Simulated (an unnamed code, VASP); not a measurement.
# Li2HgF4: VASP beside the unnamed code, part 3 of 3

Wanted: the spread between two codes on one cell, functional and k mesh. The cell is generated by rule, not measured, and may not be a known phase. The cell is taken from a series of runs on this material, whose earlier steps may have relaxed, scaled, displaced or heated it; both programs get it as it stands.

VASP 6.6.1 and the unnamed code.

So far: The starting structure; VASP: relaxation of cell and atoms, PBEsol, pair 1; the unnamed code: relaxation of cell and atoms, PBEsol, pair 1; Differences; the unnamed code: relaxation of cell and atoms, PBEsol, pair 2; VASP: relaxation of cell and atoms, PBEsol, pair 2.

## Step 8: unnamed code: relaxation of cell and atoms, PBEsol, pair 3

Level of this step: the unnamed code beside VASP: Kohn-Sham DFT, plane waves, PBEsol (unnamed code).

The relaxed volume is the usual yardstick between codes: in a stiff, nearly cubic crystal its relative difference is about their pressure difference at one cell divided by the bulk modulus.

The cell is taken from a series of runs on this material, whose earlier steps may have relaxed, scaled, displaced or heated it; both programs get it as it stands.

Input file input.yaml:

```yaml
crystal:
  lattice:
    - [0.0, 4.6649128026, 3.0349619764]
    - [3.3524772981, 0.0, 3.0349619764]
    - [3.3524772981, 4.6649128026, 0.0]
  atoms:
    - { symbol: Li, position: [0.1961475056, 0.5014541163, 0.4985458837] }
    - { symbol: Li, position: [0.5014541163, 0.1961475056, 0.8038524944] }
    - { symbol: Hg, position: [0.8864884096, 0.8864884096, 0.1135115904] }
    - { symbol: F, position: [0.2920370686, 0.8491216873, 0.1508783127] }
    - { symbol: F, position: [0.8491216873, 0.2920370686, 0.7079629314] }
    - { symbol: F, position: [0.1620210581, 0.5446858698, 0.8379789419] }
    - { symbol: F, position: [0.5446858698, 0.1620210581, 0.4553141302] }
kpoints:
  mp_grid: { grid: [6, 6, 6] }
hamiltonian:
  xc: pbesol
scf:
  occupations: { method: fixed }
output:
  forces: true
  stress: true
  eigenvalues: true
relax:
  adjacent_minimum: "off"
  f_tol: 0.001
  max_steps: 60
  cell: { stress_tol: 0.01 }
```

The run is started by

```bash
> dft run input.yaml --threads 8 --pin off --max-ram 14336MiB --backend cpu --events-out ev --progress --plain --runs-dir out
```

Numbers of over 12 decimals in the logs are rounded to 6 here.

Output:

```text
[...]
Crystal: 7 atoms, lattice volume = 94.928 Å³
Basis set: ecut = 420 eV, 1875 PW (Γ), exchange–correlation on 80×64×80 points (8 copies of the dense FFT grid, shifted against one another)
Bands: 34, of which v1, the nominal top of the filled ones, is band 27 counted from 1 (26 counted from 0)
Symmetry: 4 space group operations
[...]
k-points: 46 of 216 (time reversal used)
[...]
- [3.352498, 0.0, 3.035703]
    - [3.352498, 4.662419, 0.0]
  atoms:
    - { symbol: Li, position: [0.196106, 0.501439, 0.498561] }
    - { symbol: Li, position: [0.501439, 0.196106, 0.803894] }
    - { symbol: Hg, position: [0.886484, 0.886484, 0.113516] }
    - { symbol: F, position: [0.292343, 0.849119, 0.150881] }
    - { symbol: F, position: [0.849119, 0.292343, 0.707657] }
    - { symbol: F, position: [0.161836, 0.544629, 0.838164] }
    - { symbol: F, position: [0.544629, 0.161836, 0.455371] }
[key lines of the parts left out:]
SCF converged after 6 iterations
Free energy (F): -17280.031648 eV
Fermi energy:    2.228321 eV
P = ⅓ Tr σ = -0.0003 GPa (-0.003 kbar)
```

The job ended after 15 s (8 threads of Arm Neoverse V1, shared host; peak memory 0.55 GiB).

## Step 9: VASP: relaxation of cell and atoms, PBEsol, pair 3

The same cell, functional and mesh now go to VASP, with its own data sets.

Input file INCAR:

```
SYSTEM = Li2HgF4
PREC = Accurate
ENCUT = 750
EDIFF = 1E-07
NELM = 120
ISMEAR = 0
SIGMA = 0.01
LREAL = .FALSE.
ALGO = Normal
GGA = PS
NBANDS = 30
LORBIT = 11
LWAVE = .FALSE.
LCHARG = .FALSE.
ISIF = 3
IBRION = 2
NSW = 80
EDIFFG = -0.005
LASPH = .TRUE.
GGA_COMPAT = .FALSE.
NELMIN = 4
EFERMI = MIDGAP
KPAR = 2
```

Input file POSCAR:

```
Li2HgF4
1.0
    0.0000000000      4.6649130000      3.0349620000
    3.3524770000      0.0000000000      3.0349620000
    3.3524770000      4.6649130000      0.0000000000
Li Hg F
2 1 4
Direct
    0.1961474136      0.5014540720      0.4985459280
    0.5014540720      0.1961474136      0.8038525864
    0.8864883646      0.8864883646      0.1135116354
    0.2920370228      0.8491215815      0.1508784185
    0.8491215815      0.2920370228      0.7079629772
    0.1620211093      0.5446859269      0.8379788907
    0.5446859269      0.1620211093      0.4553140731
```

Input file KPOINTS:

```
Automatic mesh
0
Gamma
6 6 6
0 0 0
```

The projector-augmented-wave data sets are Li_sv, Hg and F (PBE family, release 64).

The run is started by

```bash
> mpirun -np 2 vasp_std
```

Output:

```text
[... set-up lines as in an earlier step ...]
 entering main loop
       N       E                     dE             d eps       ncg     rms          rms(c)
DAV:   1     0.477234027186E+03    0.47723E+03   -0.28953E+04  2760   0.204E+03
DAV:   2     0.820592655627E+01   -0.46903E+03   -0.44545E+03  3092   0.464E+02
DAV:   3    -0.277611420336E+02   -0.35967E+02   -0.35713E+02  3216   0.127E+02
DAV:   4    -0.323329874747E+02   -0.45718E+01   -0.45617E+01  5290   0.231E+01
[...]
DAV:  14    -0.277333274787E+02   -0.56795E-05   -0.16130E-05  3354   0.294E-02    0.181E-02
DAV:  15    -0.277333275003E+02   -0.21637E-07   -0.50233E-06  3558   0.254E-02    0.884E-03
DAV:  16    -0.277333275535E+02   -0.53142E-07   -0.90948E-07  3192   0.109E-02
   1 F= -.27733328E+02 E0= -.27733328E+02  d E =-.277333E+02
[... from here on, the cycles between the ionic steps are left out ...]
   2 F= -.27736159E+02 E0= -.27736159E+02  d E =-.283177E-02
   3 F= -.27736173E+02 E0= -.27736173E+02  d E =-.284570E-02
   4 F= -.27736431E+02 E0= -.27736431E+02  d E =-.257476E-03
   5 F= -.27736591E+02 E0= -.27736591E+02  d E =-.417908E-03
   6 F= -.27736702E+02 E0= -.27736702E+02  d E =-.110978E-03
   7 F= -.27736827E+02 E0= -.27736827E+02  d E =-.235525E-03
   8 F= -.27736836E+02 E0= -.27736836E+02  d E =-.244446E-03
   9 F= -.27736932E+02 E0= -.27736932E+02  d E =-.963326E-04
  10 F= -.27736966E+02 E0= -.27736966E+02  d E =-.130085E-03
  11 F= -.27737032E+02 E0= -.27737032E+02  d E =-.667197E-04
  12 F= -.27737134E+02 E0= -.27737134E+02  d E =-.168383E-03
  13 F= -.27737211E+02 E0= -.27737211E+02  d E =-.769599E-04
  14 F= -.27737359E+02 E0= -.27737359E+02  d E =-.225408E-03
[...]
reached required accuracy - stopping structural energy minimisation
```

From OUTCAR (step 9):

```text
  Total       -0.0146400      0.0019879      0.0124805      0.0000000      0.0000000      0.0000000
  in kB       -0.2463561      0.0334507      0.2100173      0.0000000      0.0000000      0.0000000
  external PRESSURE =      -0.0009627 kB  Pullay stress =       0.0000000 kB

 POSITION                                       TOTAL-FORCE (eV/Angst)
 -----------------------------------------------------------------------------------
      3.36802      3.24858      2.11853         0.000000      0.002308     -0.000989
      3.36802      6.07823      2.11853         0.000000     -0.002308     -0.000989
      3.36802      4.66341      5.40647         0.000000      0.000000      0.002924
      3.36802      2.07166      3.46271         0.000000     -0.000406      0.003159
      3.36802      7.25515      3.46271         0.000000      0.000406      0.003159
      4.64833      4.66341      2.11767        -0.002157      0.000000     -0.003632
      2.08771      4.66341      2.11767         0.002157      0.000000     -0.003632
 -----------------------------------------------------------------------------------
    total drift:                               -0.000039     -0.000048     -0.000328

  FREE ENERGIE OF THE ION-ELECTRON SYSTEM (eV)
  ---------------------------------------------------
  free  energy   TOTEN  =       -27.7373594859 eV

  energy  without entropy=      -27.7373594859  energy(sigma->0) =      -27.73735949

[... 2 parts as in an earlier step ...]

[... 2 further parts left out ...]
[key lines of the parts left out:]
E-fermi :  -0.9825
```

## Step 10: Comparison

What differs besides the data sets and the points named for the pairs above, as far as they apply: the data sets hold 54 valence electrons in the unnamed code (on its default PAW (the set named soft_2) files) and 46 in VASP. Total energies have different zeros and are not compared.

Both answers:

```csv
quantity,unnamed code,VASP,difference
volume (Å³),94.90,95.21,-0.33 %
"edge a after relaxation, in the typed setting (Å)",5.564,5.562,+0.03 %
"edge b after relaxation, in the typed setting (Å)",4.523,4.531,-0.18 %
"edge c after relaxation, in the typed setting (Å)",5.743,5.753,-0.17 %
```

## Step 11: Outcome

```yaml
difference_in_volume_relaxation_of_cell_and_atoms_pbesol_pair_1: 0.84 %
difference_in_volume_relaxation_of_cell_and_atoms_pbesol_pair_2: -0.31 %
difference_in_volume_relaxation_of_cell_and_atoms_pbesol_pair_3: -0.33 %
```

In words: The difference in volume is 0.84 % (relaxation of cell and atoms, PBEsol, pair 1), within the 1.2 % picked in this series as the mark of a large difference, as far as the stopping tolerances let one tell. The data sets hold unlike numbers of valence electrons (54 in the unnamed code and 46 in VASP), so part of the differences may come from the potentials. VASP runs on this material, other cells and data sets included, that failed, so that no pair exists: relaxation of cell and atoms, PBEsol (timeout). 3 further pairs of this series are not shown here. How closely two codes agree says nothing of how well the functional describes the real material.

[Lines on the potential files, build, host, timing and source positions are cut from VASP's logs without a mark.]

[Logs are printed without paths, hosts, clocks, repeated set-up lines and the standing remarks that a program may print on its own settings, such as how far it seeks lower states.]

[Hosts, paths, dates, database ids (printed as entryN), source tags and the programs' standing remarks are cut or masked in the printed files.]

[VASP runs that did not converge can be left out without a line of their own.]
